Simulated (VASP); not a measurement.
Input:

```
InPd
1.0
    3.27188     0.00000     0.00000
    0.00000     3.27188     0.00000
    0.00000     0.00000     3.27188
In Pd
1 1
Cartesian
 -0.00220  -0.05944   0.03773
  1.63814   1.69538   1.59821
```

Computed with PBE GGA, VASP's PBE PAW potentials (set 64) (plane waves; VASP 6.6.1). Numerical set-up: 300 eV cut-off, 8×8×8 Γ-centred mesh, Fermi-Dirac smearing of 0.10 eV, potentials In_d Pd.

At this cut-off the stress carries a Pulay error, which pulls relaxed volumes low.

Q: Which forces act on the atoms, in eV/Å?

A: 
```
atom      Fx      Fy      Fz
----  ------  ------  ------
In1    0.020   0.516  -0.339
Pd2   -0.020  -0.516   0.339
```

Q: Give the stress tensor in GPa (positive for a compressed cell).

A: 
```
 4.58   0.05  -0.03
 0.05   4.01  -0.87
-0.03  -0.87   4.35
```
The pressure is its mean diagonal, 4.31 GPa.

The structure comes from a computed database's InPd entry; how it stands against other phases isn't given here. The cell was not relaxed at this level, atoms are displaced from their ideal sites. The electron count is odd and the run is not spin-polarised, which forces a metal.
